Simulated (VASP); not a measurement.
Level of theory: PBE GGA, VASP's PBE PAW potentials (set 64) (plane waves; VASP 6.6.1).

Input for VASP

INCAR:
```
! general
SYSTEM =PbF2(111) slab
PREC   =Normal
ENCUT  =450
LREAL  =.FALSE.
LASPH  =.TRUE.

! electronic loop
EDIFF  =1E-6
NELM   =100
NELMIN =4
ALGO   =Normal
LMAXMIX=4

! smearing
ISMEAR =0
SIGMA  =0.05

! functional
GGA    =PE

! output
LWAVE  =.FALSE.
LCHARG =.FALSE.
LORBIT =11
LVHAR  =.TRUE.

! other
LDIPOL =.TRUE.
IDIPOL =3
DIPOL  =0.5 0.5 0.5
```

KPOINTS:
```
Automatic mesh
0
Gamma
6 6 1
0 0 0
```

### POSCAR
```
PbF2(111) slab
1
    4.2392295280     0.0000000000     0.0000000000
   -2.1196147640     3.6712804381     0.0000000000
    0.0000000000     0.0000000000    25.5232842156
F Pb
6 3
Direct
  0.6666670000   0.3333330000   0.3378680089
  0.3333330000   0.6666670000   0.4643033353
  1.0000000000   0.0000000000   0.4010719015
  1.0000000000   0.0000000000   0.5989280985
  0.6666670000   0.3333330000   0.5356966647
  0.3333330000   0.6666670000   0.6621319911
  0.3333330000   0.6666670000   0.3656101431
  1.0000000000   0.0000000000   0.5000000000
  0.6666670000   0.3333330000   0.6343898569
```

POTCAR, in this order: F Pb_d (PBE.64 set). Program: vasp_std. Read from the step before: WAVECAR.

Output

**OSZICAR**
```
       N       E                     dE             d eps       ncg     rms          rms(c)
DAV:   1    -0.426748849016E+02   -0.42675E+02   -0.84342E-05   994   0.137E-01    0.756E-03
DAV:   2    -0.426748795823E+02    0.53194E-05   -0.19970E-05   840   0.383E-02    0.359E-03
DAV:   3    -0.426748754897E+02    0.40926E-05   -0.51450E-06   626   0.375E-02    0.196E-03
DAV:   4    -0.426748748890E+02    0.60066E-06   -0.25055E-06   674   0.145E-02
   1 F= -.42674875E+02 E0= -.42674875E+02  d E =-.535385E-19
```

**OUTCAR**
```
------------------------ aborting loop because EDIFF is reached ----------------------------------------
  FORCE on cell =-STRESS in cart. coord.  units (eV):
  Direction    XX          YY          ZZ          XY          YZ          ZX
  --------------------------------------------------------------------------------------
  Total       -3.0597673     -3.0597673     -1.9765943     -0.0000000      0.0000000      0.0000000
  in kB      -12.3412155    -12.3412153     -7.9723633     -0.0000000      0.0000000      0.0000000
  external PRESSURE =     -10.8849313 kB  Pullay stress =       0.0000000 kB
  volume of cell :      397.23
      direct lattice vectors                 reciprocal lattice vectors
     4.239229528  0.000000000  0.000000000     0.235891922  0.136192265  0.000000000
    -2.119614764  3.671280438  0.000000000     0.000000000  0.272384531  0.000000000
     0.000000000  0.000000000 25.523284216     0.000000000  0.000000000  0.039179911
 POSITION                                       TOTAL-FORCE (eV/Angst)
 -----------------------------------------------------------------------------------
      2.11962      1.22376      8.62350        -0.000000      0.000000     -0.011251
     -0.00000      2.44752     11.85055        -0.000000     -0.000000     -0.030809
      0.00000      0.00000     10.23667        -0.000000      0.000000      0.004095
      0.00000      0.00000     15.28661         0.000000      0.000000     -0.004095
      2.11962      1.22376     13.67274         0.000000      0.000000      0.030809
     -0.00000      2.44752     16.89978        -0.000000      0.000000      0.011251
     -0.00000      2.44752      9.33157         0.000000      0.000000      0.024564
      0.00000      0.00000     12.76164        -0.000000      0.000000      0.000000
      2.11962      1.22376     16.19171         0.000000     -0.000000     -0.024564
 -----------------------------------------------------------------------------------
    total drift:                                0.000000      0.000000      0.000000
  FREE ENERGIE OF THE ION-ELECTRON SYSTEM (eV)
  ---------------------------------------------------
  free  energy   TOTEN  =       -42.6748748890 eV

  energy  without entropy=      -42.6748748890  energy(sigma->0) =      -42.67487489

 total charge

# of ion       s       p       d       tot
------------------------------------------
    1        1.754   4.316   0.000   6.070
    2        1.755   4.324   0.000   6.079
    3        1.755   4.327   0.000   6.082
    4        1.755   4.327   0.000   6.082
    5        1.755   4.324   0.000   6.079
    6        1.754   4.316   0.000   6.070
    7        1.535   0.281   9.861  11.677
    8        1.551   0.277   9.863  11.691
    9        1.535   0.281   9.861  11.677
--------------------------------------------------
tot         15.149  26.774  29.585  71.508
```
(Selected blocks of OUTCAR.)

At this cut-off the stress carries a Pulay error, which pulls relaxed volumes low.

The cell is a thin slab with vacuum, built from PbF2 (fluorite, the β form): (111) face.
